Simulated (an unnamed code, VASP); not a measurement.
# TeMoS in two plane-wave programs, part 2 of 2

One calculation is typed for both programs; each brings its own data sets. How far apart do they land? The cell is taken from a series of runs on this material, whose earlier steps may have relaxed, scaled, displaced or heated it; both programs get it as it stands.

VASP 6.6.1 and the unnamed code.

So far: The starting structure; the unnamed code: zone-centre phonons, PBEsol.

**3. VASP: zone-centre phonons, PBEsol**

Level of this step: PBEsol, no spin polarisation; plane waves and PAW (Mo_sv, S, Te) (VASP).

The same cell, functional and mesh now go to VASP, with its own data sets.

Lines of VASP's logs that name or quote its potential files are left out.

INCAR reads:

```
SYSTEM = TeMoS
PREC = Accurate
ENCUT = 500
EDIFF = 1E-08
NELM = 120
ISMEAR = 0
SIGMA = 0.01
LREAL = .FALSE.
ALGO = Normal
GGA = PS
NBANDS = 19
LASPH = .TRUE.
LORBIT = 11
LWAVE = .FALSE.
LCHARG = .FALSE.
ISIF = 2
IBRION = 8
GGA_COMPAT = .FALSE.
EFERMI = MIDGAP
NELMDL = -8
KPAR = 2
```

POSCAR reads:

```
TeMoS
1.0
    3.3474663052      0.0000000000      0.0000000000
   -1.6737331526      2.8989908586      0.0000000000
    0.0000000000      0.0000000000     30.4000000000
Mo S Te
1 1 1
Direct
    0.3333333333      0.6666666667      0.3325229114
    0.6666666666      0.3333333334      0.3804620450
    0.6666666666      0.3333333334      0.2705676752
```

KPOINTS reads:

```
Automatic mesh
0
Gamma
9 9 1
0 0 0
```

The projector-augmented-wave data sets are Mo_sv, S and Te (PBE family, release 64).

Run with:

```sh
mpirun -np 2 vasp_std
```

Numbers of over 12 decimals in the logs are rounded to 6 here.

What it wrote:

```text
[banner, memory and clock lines left out]
running    2 mpi-ranks, on    1 nodes
 distrk:  each k-point on    1 cores,    2 groups
 distr:  one band on    1 cores,    1 groups

 POSCAR found type information on POSCAR MoS Te
 POSCAR found :  3 types and       3 ions
|                                                                             |
|               ----> ADVICE to this user running VASP <----                  |
|                                                                             |
|     You enforced a specific xc type in the INCAR file but a different       |
|     [... a line on the potential file left out ...]
|     I HOPE YOU KNOW WHAT YOU ARE DOING!                                     |
|                                                                             |

 LDA part: xc-table for (Slater+PW92), standard interpolation
 POSCAR, INCAR and KPOINTS ok, starting setup
 FFT: planning ... GRIDC
 FFT: planning ... GRID_SOFT
 FFT: planning ... GRID
 WAVECAR not read
 entering main loop
       N       E                     dE             d eps       ncg     rms          rms(c)
DAV:   1     0.143646235966E+03    0.14365E+03   -0.12394E+04   648   0.982E+02
DAV:   2    -0.985637144079E+01   -0.15350E+03   -0.15035E+03   635   0.207E+02
DAV:   3    -0.223451959816E+02   -0.12489E+02   -0.12434E+02   663   0.537E+01
DAV:   4    -0.225269093920E+02   -0.18171E+00   -0.18126E+00   700   0.687E+00
DAV:   5    -0.225282508354E+02   -0.13414E-02   -0.13413E-02   611   0.602E-01
DAV:   6    -0.225282881873E+02   -0.37352E-04   -0.37351E-04   701   0.831E-02
DAV:   7    -0.225282885088E+02   -0.32149E-06   -0.32146E-06   606   0.785E-03
DAV:   8    -0.225282885204E+02   -0.11622E-07   -0.11531E-07   709   0.101E-03    0.201E+01
DAV:   9    -0.216042043959E+02    0.92408E+00   -0.75163E+00   509   0.171E+01    0.767E+00
DAV:  10    -0.215330979555E+02    0.71106E-01   -0.45141E+00   501   0.113E+01    0.497E+00
DAV:  11    -0.213245517085E+02    0.20855E+00   -0.14071E+00   477   0.653E+00    0.167E+00
DAV:  12    -0.213195860786E+02    0.49656E-02   -0.46072E-02   535   0.130E+00    0.852E-01
DAV:  13    -0.213167851483E+02    0.28009E-02   -0.11478E-02   535   0.734E-01    0.459E-01
DAV:  14    -0.213162257412E+02    0.55941E-03   -0.12832E-03   564   0.217E-01    0.130E-01
[...]
DAV:  25    -0.213168296314E+02   -0.58026E-05   -0.16763E-07   489   0.104E-03    0.107E-03
DAV:  26    -0.213168315406E+02   -0.19092E-05   -0.22503E-08   449   0.407E-04    0.582E-04
DAV:  27    -0.213168331407E+02   -0.16001E-05   -0.29639E-08   431   0.546E-04    0.384E-04
DAV:  28    -0.213168334784E+02   -0.33772E-06   -0.68296E-10   426   0.131E-04    0.294E-04
DAV:  29    -0.213168338971E+02   -0.41869E-06   -0.34866E-09   423   0.145E-04    0.128E-04
DAV:  30    -0.213168339820E+02   -0.84869E-07    0.29755E-10   386   0.647E-05    0.810E-05
DAV:  31    -0.213168340135E+02   -0.31471E-07    0.62435E-10   340   0.535E-05    0.322E-05
DAV:  32    -0.213168340210E+02   -0.75811E-08    0.76926E-10   296   0.289E-05
   1 F= -.21316834E+02 E0= -.21316834E+02  d E =0.000000E+00
 Linear response reoptimize wavefunctions to high precision
DAV:   1    -0.213168340225E+02   -0.14265E-08    0.82585E-10   340   0.125E-05
DAV:   2    -0.213168340225E+02   -0.12733E-10    0.82469E-10   303   0.471E-06
 Linear response DOF=           6
 Linear response progress:
  Degree of freedom:   1/  6
       N       E                     dE             d eps       ncg     rms          rms(c)
RMM:   1    -0.776719960923E+00   -0.77672E+00    0.39432E+00  1671   0.210E+01
RMM:   2    -0.572174130806E+00    0.20455E+00   -0.30714E-01  2336   0.380E+00    0.166E-01
RMM:   3    -0.572023017254E+00    0.15111E-03   -0.76847E-03  3121   0.569E-01    0.896E-02
RMM:   4    -0.571123244938E+00    0.89977E-03   -0.56949E-04  3653   0.172E-01    0.320E-02
RMM:   5    -0.570996013498E+00    0.12723E-03   -0.94968E-05  3790   0.539E-02    0.651E-03
RMM:   6    -0.571066510476E+00   -0.70497E-04   -0.43241E-05  3507   0.198E-02    0.208E-03
RMM:   7    -0.571092560716E+00   -0.26050E-04   -0.25612E-05  3621   0.851E-03    0.123E-03
RMM:   8    -0.571105443243E+00   -0.12883E-04   -0.15562E-05  3492   0.429E-03    0.540E-04
RMM:   9    -0.571100635551E+00    0.48077E-05   -0.66544E-06  3591   0.241E-03    0.158E-04
RMM:  10    -0.571103131785E+00   -0.24962E-05   -0.25234E-06  3529   0.122E-03    0.105E-04
RMM:  11    -0.571105631086E+00   -0.24993E-05   -0.23073E-06  3477   0.738E-04    0.382E-05
RMM:  12    -0.571105896266E+00   -0.26518E-06   -0.17489E-06  3998   0.369E-04    0.302E-05
RMM:  13    -0.571106697295E+00   -0.80103E-06   -0.12158E-06  3594   0.235E-04    0.105E-05
RMM:  14    -0.571106665765E+00    0.31530E-07   -0.41680E-07  3833   0.122E-04    0.715E-06
RMM:  15    -0.571106823951E+00   -0.15819E-06   -0.30437E-07  3652   0.786E-05    0.194E-06
RMM:  16    -0.571106811514E+00    0.12436E-07   -0.89830E-08  3629   0.457E-05    0.311E-06
RMM:  17    -0.571106861655E+00   -0.50141E-07   -0.81389E-08  3520   0.314E-05    0.201E-06
RMM:  18    -0.571106929541E+00   -0.67886E-07   -0.39141E-08  3535   0.232E-05    0.814E-07
RMM:  19    -0.571106894055E+00    0.35486E-07   -0.35264E-08  2969   0.161E-05    0.157E-06
RMM:  20    -0.571106910392E+00   -0.16337E-07   -0.20766E-08  2805   0.119E-05    0.110E-06
[...]
Degree of freedom:   3/  6
       N       E                     dE             d eps       ncg     rms          rms(c)
RMM:   1    -0.110516509854E+00   -0.11052E+00   -0.12613E-01  3897   0.175E+00
RMM:   2    -0.943507880765E-01    0.16166E-01   -0.14011E-02  2595   0.567E-01    0.131E-01
RMM:   3    -0.947232731567E-01   -0.37249E-03   -0.57779E-04  2639   0.132E-01    0.738E-02
RMM:   4    -0.949489427092E-01   -0.22567E-03   -0.72570E-05  2711   0.493E-02    0.150E-02
RMM:   5    -0.949420879217E-01    0.68548E-05   -0.42675E-06  2900   0.112E-02    0.626E-03
RMM:   6    -0.949227610283E-01    0.19327E-04   -0.45950E-07  2772   0.415E-03    0.204E-03
RMM:   7    -0.949319123907E-01   -0.91514E-05   -0.11757E-07  2618   0.155E-03    0.628E-04
RMM:   8    -0.949317056575E-01    0.20673E-06    0.82643E-08  2824   0.468E-04    0.268E-04
RMM:   9    -0.949312119945E-01    0.49366E-06    0.21600E-08  2826   0.131E-04    0.104E-04
RMM:  10    -0.949305873084E-01    0.62469E-06   -0.20331E-08  2683   0.954E-05    0.130E-05
RMM:  11    -0.949306738853E-01   -0.86577E-07   -0.22659E-08  3010   0.303E-05    0.586E-06
RMM:  12    -0.949307237990E-01   -0.49914E-07    0.23416E-09  2722   0.171E-05    0.173E-06
RMM:  13    -0.949307142643E-01    0.95347E-08    0.68650E-09  2675   0.112E-05    0.782E-07
 first order change of Fermi-energy   0.24477E-03
 force on displaced ion       2 direction 1 :  -8.938  -0.000   0.000
 Linear response progress:
  Degree of freedom:   4/  6
       N       E                     dE             d eps       ncg     rms          rms(c)
RMM:   1    -0.163603964593E+00   -0.16360E+00   -0.88875E-02  1135   0.179E+00
RMM:   2    -0.148883350956E+00    0.14721E-01   -0.15456E-02   755   0.594E-01    0.311E-01
RMM:   3    -0.149045401209E+00   -0.16205E-03   -0.12515E-03   723   0.188E-01    0.232E-01
RMM:   4    -0.149237351389E+00   -0.19195E-03   -0.50852E-04   688   0.129E-01    0.740E-02
RMM:   5    -0.149135920988E+00    0.10143E-03   -0.23193E-04   688   0.920E-02    0.249E-02
RMM:   6    -0.149150382894E+00   -0.14462E-04   -0.11393E-05   736   0.210E-02    0.703E-03
RMM:   7    -0.149152235584E+00   -0.18527E-05   -0.11213E-06   795   0.594E-03    0.296E-03
RMM:   8    -0.149154598378E+00   -0.23628E-05   -0.14242E-07   787   0.155E-03    0.843E-04
RMM:   9    -0.149156313194E+00   -0.17148E-05   -0.46416E-08   735   0.100E-03    0.527E-04
RMM:  10    -0.149157639308E+00   -0.13261E-05   -0.93215E-09   791   0.348E-04    0.122E-04
RMM:  11    -0.149158469014E+00   -0.82971E-06   -0.73533E-09   757   0.258E-04    0.934E-05
RMM:  12    -0.149159899212E+00   -0.14302E-05    0.95932E-09   816   0.234E-04    0.862E-05
RMM:  13    -0.149160420552E+00   -0.52134E-06   -0.38971E-09   788   0.124E-04    0.175E-05
RMM:  14    -0.149160759987E+00   -0.33943E-06   -0.20928E-09   810   0.737E-05    0.112E-05
RMM:  15    -0.149160756181E+00    0.38060E-08    0.48147E-08   849   0.617E-05    0.141E-05
 first order change of Fermi-energy  -0.80873E+00
 force on displaced ion       2 direction 3 :  -0.000   0.000 -15.030
 Linear response progress:
  Degree of freedom:   5/  6
       N       E                     dE             d eps       ncg     rms          rms(c)
RMM:   1    -0.374741368186E-01   -0.37474E-01   -0.18792E-02  3766   0.873E-01
RMM:   2    -0.343864105777E-01    0.30877E-02   -0.33283E-03  2664   0.265E-01    0.701E-02
RMM:   3    -0.344254655581E-01   -0.39055E-04   -0.20820E-04  2684   0.642E-02    0.397E-02
RMM:   4    -0.344277035810E-01   -0.22380E-05   -0.12972E-05  2770   0.199E-02    0.231E-02
RMM:   5    -0.344349620961E-01   -0.72585E-05   -0.47283E-06  2641   0.141E-02    0.272E-03
RMM:   6    -0.344285007012E-01    0.64614E-05   -0.57163E-07  2830   0.369E-03    0.647E-04
RMM:   7    -0.344271909765E-01    0.13097E-05   -0.89994E-08  2971   0.930E-04    0.571E-04
RMM:   8    -0.344266399378E-01    0.55104E-06    0.13802E-08  2903   0.244E-04    0.669E-05
RMM:   9    -0.344267116232E-01   -0.71685E-07   -0.36995E-08  2776   0.882E-05    0.247E-05
RMM:  10    -0.344267305032E-01   -0.18880E-07   -0.13514E-08  2823   0.368E-05    0.177E-05
RMM:  11    -0.344267282597E-01    0.22435E-08   -0.97065E-09  2929   0.172E-05    0.168E-06
 first order change of Fermi-energy   0.70957E-04
 force on displaced ion       3 direction 1 :  -6.749  -0.000  -0.001
 Linear response progress:
  Degree of freedom:   6/  6
       N       E                     dE             d eps       ncg     rms          rms(c)
RMM:   1    -0.966839451140E-01   -0.96684E-01    0.42845E-03  1123   0.106E+00
RMM:   2    -0.914562009444E-01    0.52277E-02   -0.56094E-03   773   0.331E-01    0.197E-01
RMM:   3    -0.913589758855E-01    0.97225E-04   -0.82829E-04   710   0.155E-01    0.184E-01
RMM:   4    -0.913254374116E-01    0.33538E-04   -0.11495E-04   720   0.627E-02    0.125E-01
RMM:   5    -0.913734889948E-01   -0.48052E-04   -0.95236E-05   695   0.553E-02    0.102E-01
RMM:   6    -0.913579356220E-01    0.15553E-04   -0.83625E-05   719   0.585E-02    0.117E-02
RMM:   7    -0.913615082001E-01   -0.35726E-05   -0.66839E-06   807   0.150E-02    0.101E-02
RMM:   8    -0.913621906775E-01   -0.68248E-06   -0.36049E-07   771   0.317E-03    0.633E-03
RMM:   9    -0.913636252852E-01   -0.14346E-05   -0.65905E-07   747   0.294E-03    0.223E-03
RMM:  10    -0.913651577839E-01   -0.15325E-05   -0.85142E-08   802   0.813E-04    0.133E-03
RMM:  11    -0.913684173308E-01   -0.32595E-05    0.26444E-09   759   0.588E-04    0.366E-04
RMM:  12    -0.913698312465E-01   -0.14139E-05    0.78849E-08   771   0.309E-04    0.328E-04
RMM:  13    -0.913725823334E-01   -0.27511E-05    0.24328E-08   842   0.554E-04    0.973E-05
RMM:  14    -0.913726960419E-01   -0.11371E-06    0.16033E-07   803   0.125E-04    0.934E-05
RMM:  15    -0.913729223921E-01   -0.22635E-06    0.89663E-08   818   0.166E-04    0.747E-05
RMM:  16    -0.913729378435E-01   -0.15451E-07    0.46546E-08   838   0.104E-04    0.283E-05
RMM:  17    -0.913729714108E-01   -0.33567E-07   -0.14519E-08   871   0.572E-05    0.411E-05
RMM:  18    -0.913729566472E-01    0.14764E-07    0.41831E-09   841   0.499E-05    0.222E-05
RMM:  19    -0.913729781914E-01   -0.21544E-07    0.35490E-08   811   0.211E-05    0.105E-05
RMM:  20    -0.913729972070E-01   -0.19016E-07   -0.63254E-10   817   0.181E-05    0.879E-06
RMM:  21    -0.913729971612E-01    0.45862E-10    0.28616E-09   768   0.941E-06    0.166E-06
 first order change of Fermi-energy  -0.10883E+01
 force on displaced ion       3 direction 3 :   0.000  -0.000 -12.958
 Linear response finished
```

Hardware: 2 MPI ranks of Intel Xeon Platinum 8259CL at 2.50GHz (Skylake/Cascade Lake), shared host.

OUTCAR, selected parts (step 3):

```text
ion  position               nearest neighbor table
   1  0.333  0.667  0.333-   2 2.42   2 2.42   2 2.42   3 2.70   3 2.70   3 2.70
   2  0.667  0.333  0.380-   1 2.42   1 2.42   1 2.42
   3  0.667  0.333  0.271-   1 2.70   1 2.70   1 2.70

  LATTYP: Found a hexagonal cell.
 ALAT       =     3.3474663052
 C/A-ratio  =     9.0814954441

 Subroutine GETGRP returns: Found  6 space group operations
 (whereof  6 operations were pure point group operations)

The static configuration has the point symmetry C_3v.

 Found     12 irreducible k-points:

   k-points           NKPTS =     12   k-points in BZ     NKDIM =     12   number of bands    NBANDS=     19

   dimension x,y,z NGX =    24 NGY =   24 NGZ =  224
   dimension x,y,z NGXF=    48 NGYF=   48 NGZF=  448

   ENCUT  =  500.0 eV  36.75 Ry    6.06 a.u.   6.10  6.10 55.43*2*pi/ulx,y,z

   NELECT =      26.0000    total number of electrons

 k-points in reciprocal lattice and weights: Automatic mesh
   0.00000000  0.00000000  0.00000000       0.012
   0.11111111 -0.00000000  0.00000000       0.074
   0.22222222 -0.00000000  0.00000000       0.074
   0.33333333 -0.00000000  0.00000000       0.074
   0.44444444 -0.00000000  0.00000000       0.074
   0.11111111  0.11111111  0.00000000       0.074
   0.22222222  0.11111111  0.00000000       0.148
   0.33333333  0.11111111  0.00000000       0.148
   0.44444444  0.11111111  0.00000000       0.074
   0.22222222  0.22222222  0.00000000       0.074
   0.33333333  0.22222222  0.00000000       0.148
   0.33333333  0.33333333  0.00000000       0.025

 average (electrostatic) potential at core
       1 -83.8524       2 -93.8022       3 -96.6068

  Total       -0.7810668     -0.7810668      0.0444455      0.0000000      0.0000000      0.0000000
  in kB       -4.2419164     -4.2419164      0.2413802      0.0000000      0.0000000      0.0000000
  external PRESSURE =      -2.7474842 kB  Pullay stress =       0.0000000 kB

  energy-cutoff  :      500.00
  volume of cell :      295.01
      direct lattice vectors                 reciprocal lattice vectors
     3.347466305  0.000000000  0.000000000     0.298733403  0.172473811  0.000000000
    -1.673733153  2.898990859  0.000000000     0.000000000  0.344947621  0.000000000
     0.000000000  0.000000000 30.400000000     0.000000000  0.000000000  0.032894737

 POSITION                                       TOTAL-FORCE (eV/Angst)
 -----------------------------------------------------------------------------------
     -0.00000      1.93266     10.10870        -0.000000      0.000000      0.027735
      1.67373      0.96633     11.56605         0.000000      0.000000      0.003455
      1.67373      0.96633      8.22526        -0.000000     -0.000000     -0.031191
 -----------------------------------------------------------------------------------
    total drift:                                0.000001     -0.000000     -0.000038

 Eigenvectors and eigenvalues of the dynamical matrix
 ----------------------------------------------------

   1 f  =   12.359512 THz    77.657101 2PiTHz  412.268928 cm-1    51.114810 meV
             X         Y         Z           dx          dy          dz
     -0.000000  1.932661 10.108697     0.000000    0.000000    0.552014
      1.673733  0.966330 11.566046    -0.000000   -0.000000   -0.831508
      1.673733  0.966330  8.225257    -0.000000   -0.000000   -0.062256

   2 f  =    9.957259 THz    62.563306 2PiTHz  332.138423 cm-1    41.179898 meV
             X         Y         Z           dx          dy          dz
     -0.000000  1.932661 10.108697     0.597383   -0.000000    0.000000
      1.673733  0.966330 11.566046    -0.792798    0.000000    0.000000
      1.673733  0.966330  8.225257    -0.120849    0.000000   -0.000000

   3 f  =    9.957259 THz    62.563306 2PiTHz  332.138423 cm-1    41.179898 meV
             X         Y         Z           dx          dy          dz
     -0.000000  1.932661 10.108697    -0.000000   -0.597383   -0.000000
      1.673733  0.966330 11.566046     0.000000    0.792798   -0.000000
      1.673733  0.966330  8.225257     0.000000    0.120849    0.000000

   4 f  =    6.982747 THz    43.873893 2PiTHz  232.919368 cm-1    28.878308 meV
             X         Y         Z           dx          dy          dz
     -0.000000  1.932661 10.108697     0.000000    0.000000   -0.565483
      1.673733  0.966330 11.566046    -0.000000   -0.000000   -0.428185
      1.673733  0.966330  8.225257    -0.000000   -0.000000    0.704902

   5 f  =    4.857012 THz    30.517505 2PiTHz  162.012472 cm-1    20.086977 meV
             X         Y         Z           dx          dy          dz
     -0.000000  1.932661 10.108697     0.517135    0.000002   -0.000000
      1.673733  0.966330 11.566046     0.495995    0.000002    0.000000
      1.673733  0.966330  8.225257    -0.697539   -0.000003   -0.000000

   6 f  =    4.857012 THz    30.517505 2PiTHz  162.012472 cm-1    20.086977 meV
             X         Y         Z           dx          dy          dz
     -0.000000  1.932661 10.108697    -0.000002    0.517135    0.000000
      1.673733  0.966330 11.566046    -0.000002    0.495995    0.000000
      1.673733  0.966330  8.225257     0.000003   -0.697539   -0.000000

   7 f/i=    0.002579 THz     0.016205 2PiTHz    0.086029 cm-1     0.010666 meV
             X         Y         Z           dx          dy          dz
     -0.000000  1.932661 10.108697    -0.602984    0.110069   -0.000000
      1.673733  0.966330 11.566046    -0.348445    0.063605   -0.000000
      1.673733  0.966330  8.225257    -0.694802    0.126829   -0.000000

   8 f/i=    0.002579 THz     0.016205 2PiTHz    0.086029 cm-1     0.010666 meV
             X         Y         Z           dx          dy          dz
     -0.000000  1.932661 10.108697    -0.110069   -0.602984   -0.000000
      1.673733  0.966330 11.566046    -0.063605   -0.348445   -0.000000
      1.673733  0.966330  8.225257    -0.126829   -0.694802   -0.000000

   9 f/i=    0.003804 THz     0.023898 2PiTHz    0.126872 cm-1     0.015730 meV
             X         Y         Z           dx          dy          dz
     -0.000000  1.932661 10.108697    -0.000000   -0.000000    0.612788
      1.673733  0.966330 11.566046    -0.000000   -0.000000    0.353911
      1.673733  0.966330  8.225257    -0.000000   -0.000000    0.706568

 ELASTIC MODULI CONTR FROM IONIC RELAXATION (kBar)
 Direction    XX          YY          ZZ          XY          YZ          ZX
 --------------------------------------------------------------------------------
 XX         -80.7112    -53.4891   -178.5116      0.0000      4.0963      0.0000
 YY         -53.4891    -80.7112   -178.5116     -0.0000     -4.0963      0.0000
 ZZ        -178.5116   -178.5116   -475.1044      0.0000     -0.0000      0.0000
 XY           0.0000     -0.0000      0.0000    -13.6110     -0.0000      3.5572
 YZ           4.0963     -4.0963     -0.0000     -0.0000   -235.2469      0.0000
 ZX           0.0000      0.0000      0.0000      3.5572      0.0000   -182.5534
 --------------------------------------------------------------------------------
```

**4. Differences**

Known differences besides the potentials themselves: fixed occupations in the unnamed code, narrow Gaussian smearing in VASP; the unnamed code cuts the interaction across the vacuum, VASP repeats the sheet without a dipole correction; the data sets hold 36 valence electrons in the unnamed code (on its PAW soft_1 files) and 26 in VASP; the cutoff is 420 eV in the unnamed code and 500 eV in VASP; the unnamed code makes its cores anew for this functional, VASP keeps those of its PBE data sets. Total energies have different zeros and are not compared.

The two programs side by side:

```csv
quantity,unnamed code,VASP,difference
optical mode 1 to 2 (cm⁻¹),161.9,162.0,-0.06 %
optical mode 3 (cm⁻¹),231.9,232.9,-0.43 %
optical mode 4 to 5 (cm⁻¹),332.4,332.1,+0.08 %
optical mode 6 (cm⁻¹),411.9,412.3,-0.09 %
```

Modes are paired by rising frequency, not by their patterns, so a pair may set unlike modes beside each other; they are those without the splitting of longitudinal modes. Where the cell holds vacuum, a pressure given here is an average over it and none of the material.

**5. Results**

```json
{
 "r.m.s. difference of the optical zone-centre modes, each program's sorted by frequency (zone-centre phonons, PBEsol)": "0.46 cm⁻¹"
}
```

What this shows: The r.m.s. difference of the optical zone-centre modes, each program's sorted by frequency is 0.46 cm⁻¹ (zone-centre phonons, PBEsol). The data sets hold unlike numbers of valence electrons (36 in the unnamed code and 26 in VASP), so part of the differences may come from the potentials. Such differences can come from data sets, numerical settings and the points named under the comparisons, not from the functional's error against experiment.

[Lines on the potential files, build, host, timing and source positions are cut from VASP's logs without a mark.]

[Logs are printed without paths, hosts, clocks, repeated set-up lines and the standing remarks that a program may print on its own settings, such as how far it seeks lower states.]

[Hosts, paths, dates, database ids (printed as entryN), source tags and the programs' standing remarks are cut or masked in the printed files.]

[VASP runs that did not converge can be left out without a line of their own.]
